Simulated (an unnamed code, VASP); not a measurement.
# Ba2Sr3TiMo3O13 (1 units of BaTiO3 (001), BaO faces on SrMoO3(001)): VASP beside the unnamed code, part 2 of 2

Aim: how closely do two programs agree when they are given the same cell, functional and k mesh?  The structure shown is the end of the VASP relaxation below.

VASP 6.6.1 and the unnamed code.

So far: Starting point; VASP: relaxation, PBE.

### Step 3. The unnamed code: single point, PBE

Level of this step: the unnamed code beside VASP: Kohn-Sham DFT, plane waves, PBE (unnamed code).

The unnamed code runs on its default PAW (the set named soft_2) files.

The same cell, functional, mesh and smearing now go to the unnamed code, which takes its cutoff from its data sets.

Input file input.yaml:

```yaml
crystal:
  lattice:
    - [4.0, 0.0, 0.0]
    - [0.0, 4.0, 0.0]
    - [0.0, 0.0, 33.8654052]
  atoms:
    - { symbol: Sr, position: [0.0, 0.0, 0.26720386] }
    - { symbol: Sr, position: [0.0, 0.0, 0.38148975] }
    - { symbol: Sr, position: [0.0, 0.0, 0.49960292] }
    - { symbol: O, position: [0.5, 0.5, 0.25968955] }
    - { symbol: O, position: [0.0, 0.5, 0.3200502] }
    - { symbol: O, position: [0.5, 0.0, 0.3200502] }
    - { symbol: O, position: [0.5, 0.5, 0.37975954] }
    - { symbol: O, position: [0.0, 0.5, 0.43851808] }
    - { symbol: O, position: [0.5, 0.0, 0.43851808] }
    - { symbol: O, position: [0.5, 0.5, 0.49768957] }
    - { symbol: O, position: [0.0, 0.5, 0.55641287] }
    - { symbol: O, position: [0.5, 0.0, 0.55641287] }
    - { symbol: O, position: [0.5, 0.5, 0.61819307] }
    - { symbol: O, position: [0.0, 0.5, 0.67955135] }
    - { symbol: O, position: [0.5, 0.0, 0.67955135] }
    - { symbol: O, position: [0.5, 0.5, 0.738148] }
    - { symbol: Mo, position: [0.5, 0.5, 0.31975265] }
    - { symbol: Mo, position: [0.5, 0.5, 0.43877202] }
    - { symbol: Mo, position: [0.5, 0.5, 0.55776221] }
    - { symbol: Ba, position: [0.0, 0.0, 0.62010618] }
    - { symbol: Ba, position: [0.0, 0.0, 0.73674552] }
    - { symbol: Ti, position: [0.5, 0.5, 0.68091741] }
hamiltonian:
  xc: pbe
  pseudopotentials: { kind: paw }
kpoints:
  mp_grid: { grid: [8, 8, 1] }
scf:
  occupations: { method: fermi_dirac, width: 0.1 }
  n_extra_bands: 9
efield:
  axis: 3
  dipole_correction: true
  ramp_width: 0.04
output:
  forces: true
  eigenvalues: true
  write_density: true
  write_potential: true
  elf: true
  volumetric_format: npy
```

Launch:

```console
dft run input.yaml --threads 4 --pin off --max-ram 18432MiB --backend cpu --events-out ev --progress --plain --runs-dir out
```

Numbers of over 12 decimals in the logs are rounded to 6 here.

The log of the run:

```text
scf.n_extra_bands = 9 over 91 filled bands (N_el = 182.0): the run solves 100 bands
Engine: dft, aarch64-unknown-linux-gnu
Pseudopotentials: kind: paw
Pseudopotential: Sr, paw, valence charge 10, recommended cutoff 420 eV (normal), Sr.paw
Pseudopotential: O, paw, valence charge 6, recommended cutoff 420 eV (normal), O.paw
Pseudopotential: Mo, paw, valence charge 14, recommended cutoff 420 eV (normal), Mo.paw
Pseudopotential: Ba, paw, valence charge 10, recommended cutoff 420 eV (normal), Ba.paw
Pseudopotential: Ti, paw, valence charge 12, recommended cutoff 420 eV (normal), Ti.paw
Functional definition: PBE
  parameter kappa = 0.804
  parameter beta = 0.066725
  exchange = pbe_x(kappa = kappa, mu = beta*pi^2/3)
  correlation = pbe_c(beta = beta)
Crystal: 22 atoms, lattice volume = 541.846 Å³
Basis set: ecut = 420 eV, 10593 PW (Γ), exchange–correlation on 54×54×480 points (8 copies of the dense FFT grid, shifted against one another)
Bands: 100, of which v1, the nominal top of the filled ones, is band 91 counted from 1 (90 counted from 0)
Symmetry: 8 space group operations
Space group: P4mm (ITA 99), of the structure as read, at distance tolerance 8.2e-5 Å
k-points: 15 of 64
Non-local potential: Sr, projectors of the file, l = 0: 3, l = 1: 2, l = 2: 2
Non-local potential: O, projectors of the file, l = 0: 2, l = 1: 2, l = 2: 1
Non-local potential: Mo, projectors of the file, l = 0: 3, l = 1: 2, l = 2: 2, l = 3: 1
Non-local potential: Ba, projectors of the file, l = 0: 3, l = 1: 2, l = 2: 2, l = 3: 2
Non-local potential: Ti, projectors of the file, l = 0: 3, l = 1: 2, l = 2: 3, l = 3: 1
PAW form: soft (Blöchl's): semilocal exchange-correlation on the pseudo side does not see the compensation charge
PAW one-centre angular grid: Sr, 110 points (default); XC on 64 Gauss nodes
PAW one-centre angular grid: O, 110 points (default); XC on 64 Gauss nodes
PAW one-centre angular grid: Mo, 590 points (default); XC on 64 Gauss nodes
PAW one-centre angular grid: Ba, 194 points (default); XC on 64 Gauss nodes
PAW one-centre angular grid: Ti, 590 points (default); XC on 64 Gauss nodes
Initial density: superposition of atomic densities (neutral atoms: chi_scale 0, normalization atom), corrected by the library's trained network
Initial wavefunctions: pseudopotential atomic-orbital guess
Functional: x = pbe(κ = 0.804, μ = 0.219515), c = pbe(β = 0.066725)
SCF iter   1: F=—  HF=-47299.940367 eV  |F-HF|=—  |Δ(HF+E_count)|=         —  Δρ=5.10e-3  dr2=2.02e0  ethr=1.77e-3  p=0.072 e·Å  D=2.40e-2 V/Å  ΔV_dip=-0.81 eV  dr2_dipole=7.50e-1  V_vac-E_F(+/−)=1.35/2.16 eV  ⟨swp⟩=7.9  Hψ=7294  notcnv=0
efield: sawtooth ramp at fractional position 0.9789 (placed from the atoms, in the widest stretch of the axis that holds none; the zero of the levels goes with the place), width 0.0400; the density the first Hamiltonian is built on has a dipole p = 0.072 e·Å; the dipole correction subtracts the counter field D = 2.40e-2 V/Å, which shifts the + side's vacuum level by -0.81 eV against the − side's; the planar-averaged density in the ramp window peaks in size at 1.1e-5 e/Å³
preconditioner: auto → LDOS  [metal: Δε(μ)=0.149 eV  Ē_g=10.695 eV  σ=0.100 eV  W_gap=0.33  n_scr=112 (ndim 8)  ℏωp=18.9 eV  f_vac=0.441  D(μ)=5.03/eV (n_scr^D=12)  β→1.0]
SCF iter   2: F=—  HF=-47299.935373 eV  |F-HF|=—  |Δ(HF+E_count)|=   4.99e-3  Δρ=3.77e-3  dr2=6.42e-1  ethr=1.11e-3  p=0.022 e·Å  D=7.24e-3 V/Å  ΔV_dip=-0.25 eV  dr2_dipole=4.43e-2  V_vac-E_F(+/−)=1.18/1.42 eV  ⟨swp⟩=1.7  Hψ=1883  notcnv=0
SCF iter   3: F=—  HF=-47299.919742 eV  |F-HF|=—  |Δ(HF+E_count)|=   1.56e-2  Δρ=1.54e-3  dr2=2.24e-2  ethr=3.53e-4  p=0.034 e·Å  D=1.13e-2 V/Å  ΔV_dip=-0.38 eV  dr2_dipole=7.07e-4  V_vac-E_F(+/−)=1.28/1.67 eV  ⟨swp⟩=2.3  Hψ=1989  notcnv=0
SCF iter   4: F=—  HF=-47299.918192 eV  |F-HF|=—  |Δ(HF+E_count)|=   1.55e-3  Δρ=6.97e-4  dr2=3.31e-3  ethr=1.23e-5  p=0.028 e·Å  D=9.40e-3 V/Å  ΔV_dip=-0.32 eV  dr2_dipole=2.00e-5  V_vac-E_F(+/−)=1.30/1.62 eV  ⟨swp⟩=2.0  Hψ=2598  notcnv=0
SCF iter   5: F=—  HF=-47299.917696 eV  |F-HF|=—  |Δ(HF+E_count)|=   4.96e-4  Δρ=1.27e-4  dr2=3.49e-4  ethr=1.82e-6  p=0.028 e·Å  D=9.51e-3 V/Å  ΔV_dip=-0.32 eV  dr2_dipole=1.64e-4  V_vac-E_F(+/−)=1.28/1.60 eV  ⟨swp⟩=2.1  Hψ=2623  notcnv=0
SCF iter   6: F=—  HF=-47299.917754 eV  |F-HF|=—  |Δ(HF+E_count)|=   5.85e-5  Δρ=1.26e-4  dr2=1.22e-4  ethr=1.91e-7  p=0.029 e·Å  D=9.55e-3 V/Å  ΔV_dip=-0.32 eV  dr2_dipole=1.29e-5  V_vac-E_F(+/−)=1.26/1.59 eV  ⟨swp⟩=2.3  Hψ=2703  notcnv=0
SCF iter   7: F=—  HF=-47299.917776 eV  |F-HF|=—  |Δ(HF+E_count)|=   2.16e-5  Δρ=6.46e-5  dr2=3.68e-5  ethr=6.68e-8  p=0.029 e·Å  D=9.65e-3 V/Å  ΔV_dip=-0.33 eV  dr2_dipole=4.90e-6  V_vac-E_F(+/−)=1.25/1.58 eV  ⟨swp⟩=2.3  Hψ=2472  notcnv=0
SCF iter   8: F=—  HF=-47299.919612 eV  |F-HF|=—  |Δ(HF+E_count)|=   1.84e-3  Δρ=1.82e-5  dr2=7.47e-6  ethr=2.02e-8  p=0.029 e·Å  D=9.78e-3 V/Å  ΔV_dip=-0.33 eV  dr2_dipole=6.16e-6  V_vac-E_F(+/−)=1.24/1.57 eV  ⟨swp⟩=2.1  Hψ=2923  notcnv=0
SCF iter   9: F=—  HF=-47299.919612 eV  |F-HF|=—  |Δ(HF+E_count)|=   2.85e-7  Δρ=6.79e-6  dr2=1.81e-6  ethr=4.10e-9  p=0.030 e·Å  D=9.97e-3 V/Å  ΔV_dip=-0.34 eV  dr2_dipole=1.53e-6  V_vac-E_F(+/−)=1.23/1.57 eV  ⟨swp⟩=2.3  Hψ=1907  notcnv=0
SCF iter  10: F=—  HF=-47299.919612 eV  |F-HF|=—  |Δ(HF+E_count)|=   1.46e-7  Δρ=3.98e-6  dr2=2.43e-7  ethr=9.96e-10  p=0.030 e·Å  D=1.01e-2 V/Å  ΔV_dip=-0.34 eV  dr2_dipole=2.21e-7  V_vac-E_F(+/−)=1.23/1.57 eV  ⟨swp⟩=2.4  Hψ=2191  notcnv=0
SCF iter  11: F=-47299.919612 eV  HF=-47299.919612 eV  |F-HF|=1.75e-8  |Δ(HF+E_count)|=   4.67e-8  Δρ=1.94e-6  dr2=2.10e-8  ethr=5.49e-11  p=0.030 e·Å  D=1.02e-2 V/Å  ΔV_dip=-0.34 eV  dr2_dipole=1.65e-8  V_vac-E_F(+/−)=1.23/1.57 eV  ⟨swp⟩=12.4  Hψ=14408  notcnv=0
WARN: efield: at this solve's end the planar-averaged density reaches 1.66e-5 e/Å³ inside the ramp window [0.9494, 0.0484] (bound 1e-5 e/Å³); by the running means of the window's planes the mean density over a ramp is at most 1.64e-5 e/Å³, which is held to the bound (the quickstart, § The vacuum guard, A window that rings); the window's nearer edge stands 7.15 Å from this solve's nearest atom along the axis. Its work [...]
SCF 1 converged in 11 iterations: F = -47299.919612 eV  dr2 = 2.10e-8
  greatest PAW one-centre occupation: 0.999 electrons in one spin orbital (limit 2), on the Ti atom at site 21 (counted from 0), in its partial waves of l = 0
WARN: The output density's exchange-correlation potential varies sharply where the density is thin. Do not read a vacuum level from v_tot or v_xc, or from such a field of the output density. On a cell that repeats whose density bears no net charge and no dipole along the vacuum's axis use v_es (v_loc + v_h of the components); under efield.dipole_correction with no amplitude use v_es + v_field, which holds any externa [...]
SCF converged after 11 iterations
Free energy (F): -47299.919612 eV
Harris-Foulkes:  -47299.919612 eV  (|F-HF|=1.75e-8)
Internal energy: -47299.725049 eV  (E = F + TS)
E sigma→0 (E₀):  -47299.822331 eV
Entropy (-TS):   -0.194563 eV (-8.844 meV/atom)
Fermi energy:    6.484870 eV
Dipole field:    D = 0.010270 V/Å  (p = 0.030751 e·Å, saw-weighted, corrected)
Work function:   Φ+ = 1.2257 eV   Φ− = 1.5742 eV
Levels:          The Fermi level and band energies are counted from a zero that moves with the ramp; work functions are not
Vacuum region:   at the solve's end the planar-averaged density reaches 1.66e-5 e/Å³ inside the ramp window [0.9494, 0.0484] (bound 1e-5 e/Å³); by the running means of the window's planes the mean density over a ramp is at most 1.64e-5 e/Å³, which is held to the bound (the quickstart, § The vacuum guard, A window that rings)
--- Per-component energies (eV) ---
  E_band       = -1890.250824
  E_kinetic    = 4945.331479
  E_local      = -256249.441098  (includes V_loc(G=0)·N_el)
  E_nonlocal   = 1769.948868
  E_hartree    = 125847.193482
  E_xc         = -2470.470188
  E_vxc        = -2800.096197  (∫ρ·V_xc dr)
  E_paw        = -31235.199191  (= ΣΔE_a)
  E_vpaw       = -1250.458014  (= ΣTr[D̂ρ^β])
  E_aug_tail   = 0.032023  (compensation charges beyond the density's cutoff)
  E_efield     = 0.000158  (sawtooth field / dipole correction)
  E_vefield    = 0.089849  (∫n·V_field dr)
  E_ewald      = 110092.879417
  E_smearing   = -0.194563  (= −TS)
  E_closure    = -0.000000  (closes the sum)
  Σ components = -47299.919612   (vs F -47299.919612, Δ=0.00e0)
--- Forces (eV/Å), atoms counted from 1 ---
  atom   1  Sr     0.00000000     0.00000000     0.02365844
  atom   2  Sr     0.00000000     0.00000000     0.00444137
  atom   3  Sr     0.00000000     0.00000000     0.02174703
  atom   4  O      0.00000000     0.00000000     0.21914318
  atom   5  O      0.00000000     0.00000000    -0.02360204
  atom   6  O      0.00000000     0.00000000    -0.02360204
  atom   7  O     -0.00000000     0.00000000     0.03680567
  atom   8  O      0.00000000     0.00000000     0.00288080
  atom   9  O     -0.00000000     0.00000000     0.00288080
  atom  10  O      0.00000000     0.00000000    -0.06182763
  atom  11  O     -0.00000000     0.00000000     0.01955466
  atom  12  O      0.00000000     0.00000000     0.01955466
  atom  13  O      0.00000000     0.00000000    -0.06594097
  atom  14  O     -0.00000000     0.00000000     0.03244331
  atom  15  O     -0.00000000     0.00000000     0.03244331
  atom  16  O      0.00000000     0.00000000    -0.26352086
  atom  17  Mo     0.00000000     0.00000000    -0.00039016
  atom  18  Mo     0.00000000     0.00000000    -0.00329778
  atom  19  Mo     0.00000000     0.00000000    -0.05131134
  atom  20  Ba     0.00000000     0.00000000    -0.00454397
  atom  21  Ba     0.00000000     0.00000000    -0.09668420
  atom  22  Ti     0.00000000     0.00000000     0.17907916
  max |Σ_I F_I| component: 8.86e-5 eV/Å
--- Band table (eV; the first three rows and the last of 15) ---
  k-point 0: bands = [... 87 lower, 3.7491, 4.5995, 4.6926, 4.8287, 5.2280, 5.2280, 6.0522, 6.0522, ... 5 higher]
  k-point 1: bands = [... 87 lower, 3.6869, 5.0498, 5.1309, 5.2301, 5.2957, 5.4832, 6.0668, 6.1633, ... 5 higher]
  k-point 2: bands = [... 87 lower, 3.7577, 5.2814, 5.9560, 5.9984, 6.1359, 6.1656, 6.1857, 6.5965, ... 5 higher]
  k-point 14: bands = [... 87 lower, 3.9784, 7.3592, 7.3592, 7.6673, 7.6673, 7.9514, 7.9778, 7.9778, ... 5 higher]
```

It took 44 s on 4 threads of Arm Neoverse V1, shared host; peak memory 1.8 GiB.

### Step 4. Comparison

Known differences besides the PAW data sets themselves: the data sets hold 182 valence electrons in the unnamed code (default PAW (the set named soft_2) files) and 150 in VASP; the cutoff is 420 eV in the unnamed code and 400 eV in VASP (PREC = Normal, projectors in real space); VASP leaves aspherical gradient terms in its spheres out (LASPH is not set), the unnamed code keeps them. Total energies have different zeros and are not compared.

At this near-relaxed geometry the largest component of a force difference is 256 meV/Å.

### Step 5. Summary of results

| Item | Value |
| --- | --- |
| r.m.s. force difference (single point, PBE) | 50 meV/Å |

The r.m.s. force difference is 50 meV/Å (single point, PBE), beyond the 12 meV/Å picked in this series as the mark of a large difference. No further run finished for the single point, PBE pair; the unlike valence counts (182 against 150 electrons) are a candidate cause, untested here. 2 further runs on this material are not shown. Differences of this kind measure data sets and numerical settings, not the functional's error against experiment.

[Lines on the potential files, build, host, timing and source positions are cut from VASP's logs without a mark.]

[Logs are printed without paths, hosts, clocks, repeated set-up lines and the standing remarks that a program may print on its own settings, such as how far it seeks lower states.]

[Hosts, paths, dates, database ids (printed as entryN), source tags and the programs' standing remarks are cut or masked in the printed files.]
